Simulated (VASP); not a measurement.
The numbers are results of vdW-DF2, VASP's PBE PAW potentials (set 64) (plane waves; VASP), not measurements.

VASP input:

INCAR:
```
SYSTEM = LiCl
PREC = Accurate
ENCUT = 520
EDIFF = 1E-7
NELM = 100
ALGO = Normal
LREAL = .FALSE.
LASPH = .TRUE.
ISMEAR = 0
SIGMA = 0.05
GGA = ML
ZAB_VDW = -1.8867
LUSE_VDW = .TRUE.
AGGAC = 0.0
LWAVE = .FALSE.
LCHARG = .FALSE.
ISIF = 2
```

File KPOINTS:
```
Automatic
0
G
9 9 9
0 0 0
```

**POSCAR**
```
LiCl
1
    0.0000000000     2.5403075726     2.5403075726
    2.5403075726     0.0000000000     2.5403075726
    2.5403075726     2.5403075726     0.0000000000
Li Cl
1 1
Direct
  0.0000000000   0.0000000000   0.0000000000
  0.5000000000   0.5000000000   0.5000000000
```

POTCAR, in this order: Li_sv Cl (PBE.64 set). Program: vasp_std.

Output

**OUTCAR**
```
 ion  position               nearest neighbor table
   1  0.000  0.000  0.000-   2 2.54   2 2.54   2 2.54   2 2.54   2 2.54   2 2.54
   2  0.500  0.500  0.500-   1 2.54   1 2.54   1 2.54   1 2.54   1 2.54   1 2.54
  LATTYP: Found a face centered cubic cell.
 ALAT       =     5.0806151452
 Subroutine PRICEL returns:
 Original cell was already a primitive cell.
 Subroutine GETGRP returns: Found 48 space group operations
The static configuration has the point symmetry O_h .
The dynamic configuration has the point symmetry O_h .
 Subroutine INISYM returns: Found 48 space group operations
 Subroutine IBZKPT returns following result:
 Found     35 irreducible k-points:

 Following reciprocal coordinates:
            Coordinates               Weight
  0.000000  0.000000  0.000000      1.000000
  0.111111  0.000000  0.000000      8.000000
  0.222222  0.000000  0.000000      8.000000
  0.333333  0.000000  0.000000      8.000000
  0.444444  0.000000  0.000000      8.000000
  0.111111  0.111111  0.000000      6.000000
  0.222222  0.111111  0.000000     24.000000
  0.333333  0.111111  0.000000     24.000000
  0.444444  0.111111  0.000000     24.000000
 -0.444444  0.111111  0.000000     24.000000
 -0.333333  0.111111  0.000000     24.000000
 -0.222222  0.111111  0.000000     24.000000
 -0.111111  0.111111  0.000000     12.000000
  0.222222  0.222222  0.000000      6.000000
  0.333333  0.222222  0.000000     24.000000
  0.444444  0.222222  0.000000     24.000000
 -0.444444  0.222222  0.000000     24.000000
 -0.333333  0.222222  0.000000     24.000000
 -0.222222  0.222222  0.000000     12.000000
  0.333333  0.333333  0.000000      6.000000
  0.444444  0.333333  0.000000     24.000000
 -0.444444  0.333333  0.000000     24.000000
 -0.333333  0.333333  0.000000     12.000000
  0.444444  0.444444  0.000000      6.000000
 -0.444444  0.444444  0.000000     12.000000
  0.333333  0.222222  0.111111     24.000000
  0.444444  0.222222  0.111111     48.000000
 -0.444444  0.222222  0.111111     48.000000
  0.444444  0.333333  0.111111     24.000000
 -0.444444  0.333333  0.111111     48.000000
 -0.333333  0.333333  0.111111     48.000000
 -0.222222  0.333333  0.111111     24.000000
 -0.444444  0.444444  0.111111     24.000000
 -0.333333  0.444444  0.111111     24.000000
 -0.333333  0.444444  0.222222     24.000000
   k-points           NKPTS =     35   k-points in BZ     NKDIM =     35   number of bands    NBANDS=      9
   number of dos      NEDOS =    301   number of ions     NIONS =      2
   total plane-waves  NPLWV =  21952
   dimension x,y,z NGX =    28 NGY =   28 NGZ =   28
   dimension x,y,z NGXF=    56 NGYF=   56 NGZF=   56
   ions per type =               1   1
   PREC   = accura    normal or accurate (medium, high low for compatibility)
   ISTART =      0    job   : 0-new  1-cont  2-samecut
   ICHARG =      2    charge: 1-file 2-atom 10-const
   ISPIN  =      1    spin polarized calculation?
   LNONCOLLINEAR =      F non collinear calculations
   LSORBIT =      F    spin-orbit coupling
   INIWAV =      1    electr: 0-lowe 1-rand  2-diag
   ENCUT  =  520.0 eV  38.22 Ry    6.18 a.u.   6.68  6.68  6.68*2*pi/ulx,y,z
   NELM   =    100;   NELMIN=  2; NELMDL= -5     # of ELM steps
   EDIFF  = 0.1E-06   stopping-criterion for ELM
   LREAL  =      F    real-space projection
   NLSPLINE    = F    spline interpolate recip. space projectors
   LMAXMIX     =    2 max onsite mixed and CHGCAR
   VOSKOWN=      0    Vosko Wilk Nusair interpolation
   EDIFFG = 0.1E-05   stopping-criterion for IOM
   NSW    =      0    number of steps for IOM
   NBLOCK =      1;   KBLOCK =      1    inner block; outer block
   IBRION =     -1    ionic relax: 0-MD 1-quasi-New 2-CG
...
```

**OSZICAR**
```
       N       E                     dE             d eps       ncg     rms          rms(c)
DAV:   1     0.460426328813E+02    0.46043E+02   -0.45410E+03   630   0.105E+03
DAV:   2    -0.358945628235E+01   -0.49632E+02   -0.48567E+02   853   0.167E+02
DAV:   3    -0.534605989875E+01   -0.17566E+01   -0.17551E+01   795   0.377E+01
DAV:   4    -0.538693794886E+01   -0.40878E-01   -0.40820E-01   987   0.541E+00
DAV:   5    -0.538723541634E+01   -0.29747E-03   -0.29745E-03   806   0.476E-01    0.236E+00
DAV:   6    -0.524786742213E+01    0.13937E+00   -0.37408E-01   696   0.384E+00    0.171E+00
DAV:   7    -0.524556940559E+01    0.22980E-02   -0.10377E-01   883   0.244E+00    0.126E+00
DAV:   8    -0.524967230735E+01   -0.41029E-02   -0.15078E-02   666   0.151E+00    0.194E-01
DAV:   9    -0.524958522653E+01    0.87081E-04   -0.11561E-03   997   0.263E-01    0.103E-01
DAV:  10    -0.524966578798E+01   -0.80561E-04   -0.20447E-04   662   0.195E-01    0.340E-02
DAV:  11    -0.524966821988E+01   -0.24319E-05   -0.72017E-06   723   0.377E-02    0.131E-02
DAV:  12    -0.524966770040E+01    0.51949E-06   -0.92085E-07   747   0.147E-02    0.741E-03
DAV:  13    -0.524966721657E+01    0.48383E-06   -0.26015E-07   769   0.669E-03    0.116E-03
DAV:  14    -0.524966723403E+01   -0.17463E-07   -0.13350E-08   352   0.135E-03
   1 F= -.52496672E+01 E0= -.52496672E+01  d E =-.468368E-17
```

File OUTCAR:
```
------------------------ aborting loop because EDIFF is reached ----------------------------------------
  FORCE on cell =-STRESS in cart. coord.  units (eV):
  Direction    XX          YY          ZZ          XY          YZ          ZX
  --------------------------------------------------------------------------------------
  Total        0.4911450      0.4911450      0.4911450     -0.0000000     -0.0000000     -0.0000000
  in kB       24.0011119     24.0011119     24.0011119     -0.0000000     -0.0000000     -0.0000000
  external PRESSURE =      24.0011119 kB  Pullay stress =       0.0000000 kB
  volume of cell :       32.79
      direct lattice vectors                 reciprocal lattice vectors
     0.000000000  2.540307573  2.540307573    -0.196826560  0.196826560  0.196826560
     2.540307573  0.000000000  2.540307573     0.196826560 -0.196826560  0.196826560
     2.540307573  2.540307573  0.000000000     0.196826560  0.196826560 -0.196826560
  FREE ENERGIE OF THE ION-ELECTRON SYSTEM (eV)
  ---------------------------------------------------
  free  energy   TOTEN  =        -5.2496672340 eV

  energy  without entropy=       -5.2496672340  energy(sigma->0) =       -5.24966723
```
(Selected blocks of OUTCAR.)

File OUTCAR:
```
 val. band max:        0.6440097185   @ k =   0.0000   0.0000   0.0000

 cond. band min:       7.2931275852   @ k =   0.0000   0.0000   0.0000


 Fermi energy:         0.9277456075

 k-point     1 :       0.0000    0.0000    0.0000
  band No.  band energies     occupation
      1     -44.0902      2.00000
      2     -12.8462      2.00000
      3       0.6440      2.00000
      4       0.6440      2.00000
      5       0.6440      2.00000
      6       7.2931      0.00000
      7      12.6950      0.00000
      8      12.6950      0.00000
      9      12.6950      0.00000

 k-point     2 :       0.1111    0.0000    0.0000
  band No.  band energies     occupation
      1     -44.0899      2.00000
      2     -12.7835      2.00000
      3       0.2137      2.00000
      4       0.6104      2.00000
      5       0.6104      2.00000
      6       7.6654      0.00000
      7      12.0561      0.00000
      8      12.6463      0.00000
      9      12.6463      0.00000

 k-point     3 :       0.2222    0.0000    0.0000
  band No.  band energies     occupation
      1     -44.0891      2.00000
      2     -12.6171      2.00000
      3      -0.7165      2.00000
      4       0.5293      2.00000
      5       0.5293      2.00000
      6       8.1074      0.00000
      7      11.6389      0.00000
      8      11.6389      0.00000
      9      11.7496      0.00000

 k-point     4 :       0.3333    0.0000    0.0000
  band No.  band energies     occupation
      1     -44.0882      2.00000
      2     -12.4132      2.00000
      3      -1.6175      2.00000
      4       0.4434      2.00000
      5       0.4434      2.00000
      6       7.9100      0.00000
      7      10.7034      0.00000
      8      10.7034      0.00000
      9      12.6912      0.00000

 k-point     5 :       0.4444    0.0000    0.0000
  band No.  band energies     occupation
      1     -44.0876      2.00000
      2     -12.2703      2.00000
      3      -2.1545      2.00000
...
```

The compound is LiCl in the rock salt structure. This cell is one point of a volume scan, at 0.94 of the reference volume.
